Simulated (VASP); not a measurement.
# Cu5C2 in VASP: further runs

Aim: see how the results for Cu5C2 move with the level of theory and the settings. Levels: LDA, PBE, PBE+D3(BJ), PBE+D4, PBE+TS. Tasks: single point.

Everything below comes from runs of VASP 6.6.1. Logs are shortened: lines on timing, memory, paths and dates and some standing lists are left out, and cuts for length are marked.

## (1) The slab as given

The cell holds a slab with vacuum, 7 atoms: a = 2.556 Å, b = 2.556 Å, c = 23.948 Å, α = 90.00°, β = 90.00°, γ = 120.00°.

The cell was built by a generator and needn't be a form met in nature.

## (2) Single point, LDA

Contents of INCAR:

```
SYSTEM = Cu5C2
ALGO = Normal ; EDIFF = 1E-6
ENCUT = 520 ; ISIF = 2
ISMEAR = -1 ; LASPH = .TRUE.
LCHARG = .FALSE. ; LREAL = .FALSE.
LWAVE = .FALSE. ; NELM = 80
PREC = Accurate ; SIGMA = 0.05
```

Contents of KPOINTS:

```
k-points
0
G
  12 12 1
  0 0 0
```

Contents of POSCAR:

```
Cu5C2
1.0
    2.5560000000      0.0000000000      0.0000000000
   -1.2780000000      2.2135609321      0.0000000000
    0.0000000000      0.0000000000     23.9480000000
Cu C
5 2
Direct
    0.0000000000      0.0000000000      0.2714214131
    0.3333333333      0.6666666667      0.3585685652
    0.6666666667      0.3333333333      0.4457157174
    0.0000000000      0.0000000000      0.5328628696
    0.3333333333      0.6666666667      0.6200100217
    0.3333333333      0.6666666667      0.7285785869
    0.6666666667      0.3333333333      0.7285785869
```

Potentials or basis: VASP PAW LDA potentials, release 64 (Cu, C).

Started as:

```sh
$ cat potpaw_LDA.64/Cu/POTCAR potpaw_LDA.64/C/POTCAR > POTCAR
$ mpirun -np 1 vasp_std > vasp.out
```

OUTCAR:

```text
SYSTEM = Cu5C2
   EDIFF = 1E-6
   ENCUT = 520
   ISIF = 2
   ISMEAR = -1
   LASPH = .TRUE.
   LREAL = .FALSE.
   NELM = 80
   PREC = Accurate

 ion  position               nearest neighbor table
   1  0.000  0.000  0.271-   2 2.56   2 2.56   2 2.56
   2  0.333  0.667  0.359-   1 2.56   1 2.56   1 2.56   3 2.56   3 2.56   3 2.56
   3  0.667  0.333  0.446-   2 2.56   4 2.56   2 2.56   4 2.56   4 2.56   2 2.56
   4  0.000  0.000  0.533-   5 2.56   5 2.56   5 2.56   3 2.56   3 2.56   3 2.56
   5  0.333  0.667  0.620-   4 2.56   4 2.56   4 2.56
   6  0.333  0.667  0.729-   7 1.48   7 1.48   7 1.48
   7  0.667  0.333  0.729-   6 1.48   6 1.48   6 1.48

  LATTYP: Found a hexagonal cell.
 ALAT       =     2.5560000000
 C/A-ratio  =     9.3693270736

  Lattice vectors:

 A1 = (   2.5560000000,   0.0000000000,   0.0000000000)
 A2 = (  -1.2780000000,   2.2135609321,   0.0000000000)
 A3 = (   0.0000000000,   0.0000000000,  23.9480000000)

Analysis of symmetry for initial positions (statically):
=====================================================================
 Subroutine PRICEL returns:
 Original cell was already a primitive cell.

 Routine SETGRP: Setting up the symmetry group for a
 hexagonal supercell.

 Subroutine GETGRP returns: Found  6 space group operations
 (whereof  6 operations were pure point group operations)
 out of a pool of 24 trial point group operations.

The static configuration has the point symmetry C_3v.

Analysis of symmetry for dynamics (positions and initial velocities):
=====================================================================
 Subroutine PRICEL returns:
 Original cell was already a primitive cell.

 Routine SETGRP: Setting up the symmetry group for a
 hexagonal supercell.

 Subroutine GETGRP returns: Found  6 space group operations
 (whereof  6 operations were pure point group operations)
 out of a pool of 24 trial point group operations.

The dynamic configuration has the point symmetry C_3v.

 Subroutine INISYM returns: Found  6 space group operations
 (whereof  6 operations are pure point group operations),
 and found     1 'primitive' translations

----------------------------------------------------------------------------------------

                                     Primitive cell

  volume of cell :     135.4945

  direct lattice vectors                    reciprocal lattice vectors
     2.556000000  0.000000000  0.000000000     0.391236307  0.225880387  0.000000000
    -1.278000000  2.213560932  0.000000000     0.000000000  0.451760774  0.000000000
     0.000000000  0.000000000 23.948000000     0.000000000  0.000000000  0.041757140

  length of vectors
     2.556000000  2.556000000 23.948000000     0.451760774  0.451760774  0.041757140

  position of ions in fractional coordinates (direct lattice)
     0.000000000  0.000000000  0.271421413
     0.333333333  0.666666667  0.358568565
     0.666666667  0.333333333  0.445715717
     0.000000000  0.000000000  0.532862870
     0.333333333  0.666666667  0.620010022
     0.333333333  0.666666667  0.728578587
     0.666666667  0.333333333  0.728578587

  ion indices of the primitive-cell ions
   primitive index   ion index
                 1           1
                 2           2
                 3           3
                 4           4
                 5           5
                 6           6
                 7           7

----------------------------------------------------------------------------------------

 KPOINTS: k-points

Automatic generation of k-mesh.
 Grid dimensions read from file:
 generate k-points for:   12   12    1

 Generating k-lattice:

  Cartesian coordinates                     Fractional coordinates (reciprocal lattice)
     0.032603026  0.018823366  0.000000000     0.083333333  0.000000000  0.000000000
     0.000000000  0.037646731  0.000000000     0.000000000  0.083333333  0.000000000
     0.000000000  0.000000000  0.041757140     0.000000000  0.000000000  1.000000000

  Length of vectors
     0.037646731  0.037646731  0.041757140

  Shift w.r.t. Gamma in fractional coordinates (k-lattice)
     0.000000000  0.000000000  0.000000000

 Subroutine IBZKPT returns following result:
 ===========================================

 Found     19 irreducible k-points:

 Following reciprocal coordinates:
            Coordinates               Weight
  0.000000  0.000000  0.000000      1.000000
  0.083333 -0.000000  0.000000      6.000000
  0.166667  0.000000  0.000000      6.000000
  0.250000  0.000000  0.000000      6.000000
  0.333333  0.000000  0.000000      6.000000
  0.416667  0.000000  0.000000      6.000000
[... 11 lines left out ...]
  0.333333  0.250000  0.000000     12.000000
  0.333333  0.333333  0.000000      2.000000
   k-points           NKPTS =     19   k-points in BZ     NKDIM =     19   number of bands    NBANDS=     37
   number of dos      NEDOS =    301   number of ions     NIONS =      7
   total plane-waves  NPLWV =  72000
   dimension x,y,z NGX =    20 NGY =   20 NGZ =  180
   dimension x,y,z NGXF=    40 NGYF=   40 NGZF=  360
   ions per type =               5   2
   NGX,Y,Z   is equivalent  to a cutoff of  13.01, 13.01, 12.50 a.u.
   NGXF,Y,Z  is equivalent  to a cutoff of  26.02, 26.02, 24.99 a.u.
 SYSTEM =  Cu5C2
   PREC   = accura    normal or accurate (medium, high low for compatibility)
   ISTART =      0    job   : 0-new  1-cont  2-samecut
   ICHARG =      2    charge: 1-file 2-atom 10-const
   ISPIN  =      1    spin polarized calculation?
   LNONCOLLINEAR =      F non collinear calculations
   LSORBIT =      F    spin-orbit coupling
   LASPH  =      T    aspherical Exc in radial PAW
   ENCUT  =  520.0 eV  38.22 Ry    6.18 a.u.   4.75  4.75 44.53*2*pi/ulx,y,z
   NELM   =     80;   NELMIN=  2; NELMDL= -5     # of ELM steps
   EDIFF  = 0.1E-05   stopping-criterion for ELM
   LREAL  =      F    real-space projection
   EDIFFG = 0.1E-04   stopping-criterion for IOM
   NSW    =      0    number of steps for IOM
   IBRION =     -1    ionic relax: 0-MD 1-quasi-New 2-CG
   NFREE  =      0    steps in history (QN), initial steepest desc. (CG)
   ISIF   =      2    stress and relaxation
   ISYM   =      2    0-nonsym 1-usesym 2-fastsym
   POTIM  = 0.5000    time-step for ionic-motion
   TEBEG  =    0.0;   TEEND  =   0.0 temperature during run
   PSTRESS=    0.0 pullay stress
   NELECT =      63.0000    total number of electrons
   NUPDOWN=      -1.0000    fix difference up-down
   EMIN   =  10.00;   EMAX   =-10.00  energy-range for DOS
   EFERMI =   0.00;   METHOD = LEGACY
   ISMEAR =    -1;   SIGMA  =   0.05  broadening in eV -4-tet -1-fermi 0-gaus
   EFERMI_NEDOS =   21; number of points for ismear=-14 and -15
   IALGO  =     38    algorithm
   IMIX   =      4    mixing-type and parameters
     AMIX     =   0.40;   BMIX     =  1.00
     AMIX_MAG =   1.60;   BMIX_MAG =  1.00
  volume/ion in A,a.u.               =      19.36       130.62
  Fermi-wavevector in a.u.,A,eV,Ry     =   1.268278  2.396698 21.885370  1.608529
  Thomas-Fermi vector in A             =   2.401381
   LORBIT       =      0    0 simple, 1 ext, 2 COOP (PROOUT), +10 PAW based schemes
   GGA     = CA    functional components
   LHFCALC =     F    Hartree Fock is set to
   AEXX    =    0.0000 exact exchange contribution
   IVDW    =     0    specifies the selected vdW correction
   LEPSILON=     F    determine dielectric tensor
   LRPA    =     F    only Hartree local field effects (RPA)
 non-spin polarized calculation
  energy-cutoff  :      520.00
  volume of cell :      135.49
 maximum number of plane-waves:      3689
 NGX is ok and might be reduce to    20
   NGX =  9   NGY =  9   NGZ = 89

 number of electron      63.0000007 magnetization

 Free energy of the ion-electron system (eV)
  ---------------------------------------------------
  ext. energy  EPLUGINS =         0.00000000
  ---------------------------------------------------
  free energy    TOTEN  =       -42.12215923 eV

  energy without entropy =      -42.10396402  energy(sigma->0) =      -42.11306163

 E-fermi :   1.9353     XC(G=0):  -7.7409

 val. band max:        1.8140377158   @ k =   0.4167   0.0000   0.0000
 cond. band min:       1.9409514980   @ k =   0.1667   0.1667   0.0000
 fundamental gap:      0.1269137822
 Fermi energy:         1.9353136968

 k-point     1 :       0.0000    0.0000    0.0000
  band No.  band energies     occupation
      1     -17.4853      2.00000
      2      -7.1863      2.00000
      3      -6.7506      2.00000
      4      -6.0023      2.00000
      5      -4.7649      2.00000
      6      -3.6320      2.00000
[... 29 lines left out ...]
     36       5.6848      0.00000
     37       6.4241      0.00000

 k-point     2 :       0.0833   -0.0000    0.0000
  band No.  band energies     occupation
      1     -17.3317      2.00000
      2      -6.9688      2.00000
      3      -6.5483      2.00000
      4      -5.7996      2.00000
      5      -4.5686      2.00000
      6      -3.4552      2.00000
[... 29 lines left out ...]
     36       5.8809      0.00000
     37       6.6193      0.00000

 k-point     3 :       0.1667    0.0000    0.0000
  band No.  band energies     occupation
      1     -16.8728      2.00000
      2      -6.3341      2.00000
      3      -5.9549      2.00000
      4      -5.2109      2.00000
      5      -4.1803      2.00000
      6      -4.0198      2.00000
[... 29 lines left out ...]
     36       6.4654      0.00000
     37       7.2015      0.00000
[... 561 lines left out ...]
 k-point    18 :       0.3333    0.2500    0.0000
  band No.  band energies     occupation
      1     -12.1874      2.00000
      2     -10.4103      2.00000
      3      -8.0563      2.00000
      4      -2.3369      2.00000
      5      -2.3046      2.00000
      6      -2.1697      2.00000
[... 29 lines left out ...]
     36       6.9326      0.00000
     37       7.9200      0.00000

 k-point    19 :       0.3333    0.3333    0.0000
  band No.  band energies     occupation
      1     -11.0805      2.00000
      2     -11.0633      2.00000
      3      -8.8124      2.00000
      4      -2.0920      2.00000
      5      -2.0742      2.00000
      6      -2.0386      2.00000
[... 29 lines left out ...]
     36       6.2854      0.00000
     37       7.2175      0.00000

------------------------ aborting loop because EDIFF is reached ----------------------------------------

  FORCE on cell =-STRESS in cart. coord.  units (eV):
  Direction    XX          YY          ZZ          XY          YZ          ZX
  --------------------------------------------------------------------------------------
  -------------------------------------------------------------------------------------
  Total       -9.9729417     -9.9729417     -4.4485291      0.0000000      0.0000000      0.0000000
  in kB     -117.9267374   -117.9267374    -52.6023847      0.0000000      0.0000000      0.0000000
  external PRESSURE =     -96.1519532 kB  Pullay stress =       0.0000000 kB

 VOLUME and BASIS-vectors are now :
 -----------------------------------------------------------------------------
  energy-cutoff  :      520.00
  volume of cell :      135.49
      direct lattice vectors                 reciprocal lattice vectors
     2.556000000  0.000000000  0.000000000     0.391236307  0.225880387  0.000000000
    -1.278000000  2.213560932  0.000000000     0.000000000  0.451760774  0.000000000
     0.000000000  0.000000000 23.948000000     0.000000000  0.000000000  0.041757140

 POSITION                                       TOTAL-FORCE (eV/Angst)
 -----------------------------------------------------------------------------------
      0.00000      0.00000      6.50000        -0.000000      0.000000      0.480408
     -0.00000      1.47571      8.58700        -0.000000      0.000000      0.001810
      1.27800      0.73785     10.67400        -0.000000      0.000000      0.020933
      0.00000      0.00000     12.76100        -0.000000     -0.000000      0.077825
     -0.00000      1.47571     14.84800         0.000000     -0.000000     -0.520527
     -0.00000      1.47571     17.44800         0.000000      0.000000     -0.124729
      1.27800      0.73785     17.44800         0.000000      0.000000      0.064280
 -----------------------------------------------------------------------------------
    total drift:                                0.000000      0.000000      0.002347

  FREE ENERGIE OF THE ION-ELECTRON SYSTEM (eV)
  ---------------------------------------------------
  free  energy   TOTEN  =       -42.1221592305 eV

  energy  without entropy=      -42.1039640234  energy(sigma->0) =      -42.11306163
```

Wall time 2.2 min (1 thread of Intel Xeon 6975P-C (Granite Rapids), shared host); peak memory 0.24 GiB.

Results:

| Property | Result |
| --- | --- |
| Free energy | -42.1222 eV |
| Largest force | 0.521 eV/Å |
| Band gap on the k mesh | none (metal or under the smearing width) |

Forces on the atoms (eV/Å):
```
Cu   0.000  0.000  0.480
Cu   0.000  0.000  0.002
Cu   0.000  0.000  0.021
Cu   0.000  0.000  0.078
Cu   0.000  0.000 -0.521
C    0.000  0.000 -0.125
C    0.000  0.000  0.064
```

## (3) Single point, PBE

Contents of INCAR:

```
SYSTEM = Cu5C2
ALGO = Normal ; EDIFF = 1E-6
ENCUT = 520 ; GGA = PE
ISIF = 2 ; ISMEAR = -1
LASPH = .TRUE. ; LCHARG = .FALSE.
LREAL = .FALSE. ; LWAVE = .FALSE.
NELM = 80 ; PREC = Accurate
SIGMA = 0.05
```

KPOINTS is that of step 2.

POSCAR is that of step 2.

Potentials or basis: VASP PAW PBE potentials, release 64 (Cu, C).

Started as:

```sh
$ cat potpaw_PBE.64/Cu/POTCAR potpaw_PBE.64/C/POTCAR > POTCAR
$ mpirun -np 1 vasp_std > vasp.out
```

Wall time 2.4 min (1 thread of Intel Xeon 6975P-C (Granite Rapids), shared host); peak memory 0.28 GiB.

Results (log left out):

| Quantity | Value |
| --- | --- |
| Free energy | -35.8892 eV |
| Largest force | 0.285 eV/Å |
| Band gap on the k mesh | none (metal or under the smearing width) |

Forces in eV/Å, atoms in the order of the input:
```
Cu   0.000  0.000 -0.011
Cu   0.000  0.000 -0.003
Cu   0.000  0.000  0.021
Cu   0.000  0.000  0.087
Cu   0.000  0.000 -0.285
C    0.000  0.000  0.023
C    0.000  0.000  0.169
```

Levels at points of the mesh, in eV from the Fermi level:
```
           k point  band 29  band 30  band 31  band 32  band 33  band 34  band 35  band 36
(0.00, 0.00, 0.00)    -2.02    -1.80    -1.80    -1.65    -1.65    -0.77     0.38     3.49
(0.50, 0.00, 0.00)    -1.38    -0.60     0.11     0.71     1.16     1.49     1.78     4.13
```

## (4) Single point, PBE+D3(BJ)

Contents of INCAR:

```
SYSTEM = Cu5C2
ALGO = Normal ; EDIFF = 1E-6
ENCUT = 520 ; GGA = PE
ISIF = 2 ; ISMEAR = -1
IVDW = 12 ; LASPH = .TRUE.
LCHARG = .FALSE. ; LREAL = .FALSE.
LWAVE = .FALSE. ; NELM = 80
PREC = Accurate ; SIGMA = 0.05
```

KPOINTS is that of step 3.

POSCAR is that of step 3.

Started as:

```sh
$ cat potpaw_PBE.64/Cu/POTCAR potpaw_PBE.64/C/POTCAR > POTCAR
$ mpirun -np 1 vasp_std > vasp.out
```

Wall time 1.8 min (1 thread of Intel Xeon 6975P-C (Granite Rapids), shared host); peak memory 0.29 GiB.

Results (log left out):

- Free energy: -38.6303 eV
- Largest force: 0.441 eV/Å
- Band gap on the k mesh: none (metal or under the smearing width)
- Dispersion energy per atom: -0.392 eV

Forces in eV/Å, atoms in the order of the input:
```
Cu   0.000  0.000  0.149
Cu   0.000  0.000  0.090
Cu   0.000  0.000  0.028
Cu   0.000  0.000  0.038
Cu   0.000  0.000 -0.441
C    0.000  0.000  0.019
C    0.000  0.000  0.116
```

Levels at points of the mesh, in eV from the Fermi level:
| k point | band 30 | band 31 | band 32 | band 33 | band 34 | band 35 |
| --- | --- | --- | --- | --- | --- | --- |
| (0.00, 0.00, 0.00) | -1.80 | -1.80 | -1.65 | -1.65 | -0.77 | 0.38 |
| (0.50, 0.00, 0.00) | -0.60 | 0.11 | 0.71 | 1.16 | 1.49 | 1.78 |

## (5) Single point, PBE+D4

Changes to INCAR since step 4:

```diff
@@ -4,3 +4,3 @@
 ISIF = 2 ; ISMEAR = -1
-IVDW = 12 ; LASPH = .TRUE.
+IVDW = 13 ; LASPH = .TRUE.
 LCHARG = .FALSE. ; LREAL = .FALSE.
```

KPOINTS is that of step 4.

POSCAR is that of step 4.

Started as:

```sh
$ cat potpaw_PBE.64/Cu/POTCAR potpaw_PBE.64/C/POTCAR > POTCAR
$ mpirun -np 1 vasp_std > vasp.out
```

Wall time 2 min (1 thread of Intel Xeon 6975P-C (Granite Rapids), shared host); peak memory 0.29 GiB.

Results (log left out):

```yaml
Free_energy: -38.6652 eV
Largest_force: 0.338 eV/Å
Band_gap_on_the_k_mesh: none (metal or under the smearing width)
Dispersion_energy_per_atom: -0.397 eV
```

Forces in eV/Å, atoms in the order of the input:
```
Cu   0.000  0.000  0.148
Cu   0.000  0.000  0.074
Cu   0.000  0.000  0.017
Cu   0.000  0.000  0.044
Cu   0.000  0.000 -0.338
C    0.000  0.000 -0.043
C    0.000  0.000  0.098
```

Levels at points of the mesh, in eV from the Fermi level:
| k point | band 28 | band 29 | band 30 | band 31 | band 32 | band 33 | band 34 | band 35 | band 36 | band 37 |
| --- | --- | --- | --- | --- | --- | --- | --- | --- | --- | --- |
| (0.00, 0.00, 0.00) | -2.02 | -2.02 | -1.80 | -1.80 | -1.65 | -1.65 | -0.77 | 0.38 | 3.49 | 4.21 |
| (0.50, 0.00, 0.00) | -1.50 | -1.38 | -0.60 | 0.11 | 0.71 | 1.16 | 1.49 | 1.78 | 4.13 | 4.99 |

## (6) Single point, PBE+TS

Changes to INCAR since step 5:

```diff
@@ -4,3 +4,3 @@
 ISIF = 2 ; ISMEAR = -1
-IVDW = 13 ; LASPH = .TRUE.
+IVDW = 2 ; LASPH = .TRUE.
 LCHARG = .FALSE. ; LREAL = .FALSE.
```

KPOINTS is that of step 5.

POSCAR is that of step 5.

Potentials or basis: VASP PAW PBE potentials, release 64 (Cu, C).

Started as:

```sh
$ cat potpaw_PBE.64/Cu/POTCAR potpaw_PBE.64/C/POTCAR > POTCAR
$ mpirun -np 1 vasp_std > vasp.out
```

Wall time 3.1 min (1 thread of Intel Xeon 6975P-C (Granite Rapids), shared host); peak memory 0.28 GiB.

Results (log left out):

| Property | Result |
| --- | --- |
| Free energy | -38.4387 eV |
| Largest force | 0.461 eV/Å |
| Band gap on the k mesh | none (metal or under the smearing width) |
| Hirshfeld charges | Cu -0.01, +0.01, -0.00, +0.00, +0.03; C -0.02, -0.01 e |
| Dispersion energy per atom | -0.364 eV |

Forces on the atoms (eV/Å):
```
Cu   0.000  0.000  0.156
Cu   0.000  0.000  0.156
Cu   0.000  0.000  0.029
Cu   0.000  0.000 -0.014
Cu   0.000  0.000 -0.461
C    0.000  0.000  0.025
C    0.000  0.000  0.109
```

Levels at points of the mesh, in eV from the Fermi level:
```csv
k point,band 29,band 30,band 31,band 32,band 33,band 34,band 35,band 36
"(0.00, 0.00, 0.00)",-2.02,-1.80,-1.80,-1.65,-1.65,-0.77,0.38,3.49
"(0.50, 0.00, 0.00)",-1.38,-0.60,0.11,0.71,1.16,1.49,1.78,4.13
```

Caveat: atom-pairwise D2, TS and ULG terms overbind metals.

## (7) The runs side by side

```csv
level,potentials or basis,gap on the mesh (eV),largest force (eV/Å)
LDA,"VASP PAW LDA potentials, release 64 (Cu, C)",none,0.52
PBE,"VASP PAW PBE potentials, release 64 (Cu, C)",none,0.28
PBE+D3(BJ),"VASP PAW PBE potentials, release 64 (Cu, C)",none,0.44
PBE+D4,"VASP PAW PBE potentials, release 64 (Cu, C)",none,0.34
PBE+TS,"VASP PAW PBE potentials, release 64 (Cu, C)",none,0.46
```

Alike in all rows: task single point; no spin polarisation; cell as given; k mesh 12 × 12 × 1; cutoff (eV) 520; smearing fermi-dirac 0.05 eV.

Caveats: atom-pairwise D2, TS and ULG terms overbind metals (some runs).

Total energies depend on the potentials used, so only differences within one code and one set of settings carry meaning.
